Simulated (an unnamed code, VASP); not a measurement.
# Nb2S2N in VASP and in the unnamed code

```
Nb N S
1.0
     3.06813    0.00000    0.00000
    -1.53407    2.65708    0.00000
     0.00000    0.00000   36.11224
Nb N S
2 1 2
Direct
  0.33333 0.66667 0.50746
  0.66667 0.33333 0.43405
  0.00000 0.00000 0.47075
  0.00000 0.00000 0.55384
  0.00000 0.00000 0.38767
```

Change from the starting cell: biaxial strain -0.020, atoms relaxed.

Alike in both runs: functional PBE; dispersion D3(BJ); k mesh 15 × 15 × 1; occupations gaussian, width 0.1 eV; no spin polarisation.

The unnamed code relaxed the structure, and its values are those at the end. VASP's run is a single point on that final structure, the one shown.

|  | VASP | unnamed code |
| --- | --- | --- |
| version | VASP 6.6.1 | unnamed code |
| potentials or method | VASP PAW PBE potentials, release 64 (Nb_sv, N, S) | scalar-relativistic, plane waves, PAW |
| plane-wave cutoff (eV) | 520 | 420 |
| valence electrons in the cell | 43 | 43 |

The unnamed code gave:

| Property | Result |
| --- | --- |
| gap on the k mesh at the Fermi level (eV) | none |
| rms of the force components (eV/Å) | 0.001 |
| work function, face that differs most (eV) | 5.65 |

Question: Estimate VASP's values.

Answer: gap on the k mesh at the Fermi level (eV): none; rms of the force components (eV/Å): 0.020; work function, face that differs most (eV): 5.63.

A gap of «none» marks a metal or a gap that the smearing closes. The unnamed code warned: «stress_scf_threshold_loose».
